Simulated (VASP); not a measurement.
Here is the system:

```xyz
2
Lattice="-0.0596 2.9780 2.9780 2.9184 0.0000 2.9184 2.9780 2.9780 -0.0596" Properties=species:S:1:pos:R:3 pbc="T T T"
In     0.0000     0.0000     0.0000
P      1.4592     1.4890     1.4592
```

These are PBE GGA, VASP's PBE PAW potentials (set 64) (plane waves; VASP) values and carry that method's errors. Run with 480 eV cut-off, 8×8×8 Γ-centred mesh, Gaussian smearing of 0.050 eV, potentials In_d P.

Q: Give the stress tensor in GPa (positive for a compressed cell).

A: 
```
0.23  0.00  2.45
0.00  0.19  0.00
2.45  0.00  0.23
```
The pressure is its mean diagonal, 0.21 GPa.

The compound is InP in the zinc blende structure. This cell was strained or had an atom moved on purpose.
